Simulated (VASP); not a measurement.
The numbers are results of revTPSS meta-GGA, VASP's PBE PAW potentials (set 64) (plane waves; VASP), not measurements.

A VASP calculation is set up with these files.

**INCAR**
```
# general
SYSTEM  = CuI
PREC    = Accurate
ENCUT   = 520
LREAL   = .FALSE.
LASPH   = .TRUE.

# electronic loop
EDIFF   = 1E-7
NELM    = 100
ALGO    = Normal
LMAXMIX = 4
LMIXTAU = .TRUE.

# smearing
ISMEAR  = 0
SIGMA   = 0.05

# functional
METAGGA = RTPSS

# ions
ISIF    = 2

# output
LWAVE   = .FALSE.
LCHARG  = .FALSE.
```

POSCAR:
```
CuI
3.0584120
  0.0000000000   0.9999998369   0.9999998369
  0.9999998369   0.0000000000   0.9999998369
  0.9999998369   0.9999998369   0.0000000000
Cu I
1 1
Cart
  0.0000000000   0.0000000000   0.0000000000
  0.4999999184   0.4999999184   0.4999999184
```

KPOINTS:
```
Automatic mesh
0
Gamma
8 8 8
0 0 0
```

POTCAR, in this order: Cu I (PBE.64 set). Program: vasp_std.

The resulting files:

File OSZICAR:
```
       N       E                     dE             d eps       ncg     rms          rms(c)
DAV:   1     0.131219121371E+03    0.13122E+03   -0.82755E+03   754   0.152E+03
DAV:   2     0.247772632102E+02   -0.10644E+03   -0.99377E+02   754   0.269E+02
DAV:   3     0.171877698815E+02   -0.75895E+01   -0.74558E+01  1058   0.877E+01
DAV:   4     0.169502385799E+02   -0.23753E+00   -0.23733E+00   887   0.131E+01
DAV:   5     0.169425975035E+02   -0.76411E-02   -0.76409E-02  1132   0.237E+00    0.706E+00
DAV:   6     0.187138769644E+02    0.17713E+01   -0.18524E+01   779   0.110E+02    0.541E+00
DAV:   7     0.193016251153E+02    0.58775E+00   -0.29762E+00   804   0.627E+01    0.169E+00
DAV:   8     0.193041366832E+02    0.25116E-02   -0.31976E-01   992   0.122E+01    0.756E-01
DAV:   9     0.193071976431E+02    0.30610E-02   -0.21583E-02  1143   0.307E+00    0.257E-01
DAV:  10     0.193057833964E+02   -0.14142E-02   -0.34808E-02   899   0.439E+00    0.218E-01
DAV:  11     0.193037790874E+02   -0.20043E-02   -0.46569E-02   764   0.641E+00    0.333E-01
DAV:  12     0.193048833183E+02    0.11042E-02   -0.31228E-02   869   0.543E+00    0.156E-01
DAV:  13     0.193036567894E+02   -0.12265E-02   -0.15941E-03  1103   0.123E+00    0.818E-02
DAV:  14     0.193038300562E+02    0.17327E-03   -0.33432E-04  1102   0.432E-01    0.390E-02
DAV:  15     0.193037325326E+02   -0.97524E-04   -0.31948E-04   889   0.484E-01    0.131E-02
DAV:  16     0.193037270170E+02   -0.55157E-05   -0.30687E-05  1181   0.102E-01    0.101E-02
DAV:  17     0.193037219960E+02   -0.50210E-05   -0.61910E-06   774   0.413E-02    0.746E-03
DAV:  18     0.193037234168E+02    0.14208E-05   -0.47736E-06  1007   0.631E-02    0.146E-03
DAV:  19     0.193037234969E+02    0.80143E-07   -0.76738E-07  1098   0.175E-02
   1 F= 0.19303723E+02 E0= 0.19303723E+02  d E =-.476795E-15
```

File OUTCAR:
```
------------------------ aborting loop because EDIFF is reached ----------------------------------------
  FORCE on cell =-STRESS in cart. coord.  units (eV):
  Direction    XX          YY          ZZ          XY          YZ          ZX
  --------------------------------------------------------------------------------------
  Total       -0.7791254     -0.7791254     -0.7791254      0.0000000     -0.0000000      0.0000000
  in kB      -21.8172606    -21.8172606    -21.8172606      0.0000000     -0.0000000      0.0000000
  external PRESSURE =     -21.8172606 kB  Pullay stress =       0.0000000 kB
  volume of cell :       57.22
      direct lattice vectors                 reciprocal lattice vectors
     0.000000000  3.058411501  3.058411501    -0.163483560  0.163483560  0.163483560
     3.058411501  0.000000000  3.058411501     0.163483560 -0.163483560  0.163483560
     3.058411501  3.058411501  0.000000000     0.163483560  0.163483560 -0.163483560
  FREE ENERGIE OF THE ION-ELECTRON SYSTEM (eV)
  ---------------------------------------------------
  free  energy   TOTEN  =        19.3037234969 eV

  energy  without entropy=       19.3037234969  energy(sigma->0) =       19.30372350
```
(Selected blocks of OUTCAR.)

The compound is CuI in the zinc blende structure. This cell is one point of a volume scan, at 1.06 of the reference volume.
